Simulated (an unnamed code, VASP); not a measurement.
# TiSeS in VASP and in the unnamed code

```xyz
6
Lattice="3.4271 0.0000 0.0000 -1.7135 2.9679 0.0000 0.0000 0.0000 44.5607" Properties=species:S:1:pos:R:3 pbc="T T T"
Ti    0.0000    0.0000   19.4444
Ti    1.7135    0.9893   25.3925
S     0.0000    1.9786   20.8001
S     0.0000    1.9786   26.7498
Se    1.7135    0.9893   17.8114
Se    0.0000    0.0000   23.7656
```

Alike in both runs: functional PBE; dispersion D3(BJ); k mesh 15 × 15 × 1; occupations gaussian, width 0.1 eV; no spin polarisation.

The unnamed code relaxed the structure, and its values are those at the end. VASP's run is a single point on that final structure, the one shown.

```csv
,VASP,unnamed code
version,VASP 6.6.1,unnamed code
potentials or method,"VASP PAW PBE potentials, release 64 (Ti_sv, S, Se)","scalar-relativistic, plane waves, PAW"
plane-wave cutoff (eV),520,420
valence electrons in the cell,48,68
```

|  | VASP | unnamed code | unnamed code less VASP |
| --- | --- | --- | --- |
| gap on the k mesh at the Fermi level (eV) | none | none | - |
| rms of the force components (eV/Å) | 0.006 | 0.002 | -0.0038 |
| work function, face that differs most (eV) | 5.48 | 5.50 | +0.019 |

A gap of «none» marks a metal or a gap that the smearing closes. The two sets of potentials don't hold the same shells in valence. The unnamed code warned: «stress_scf_threshold_loose».
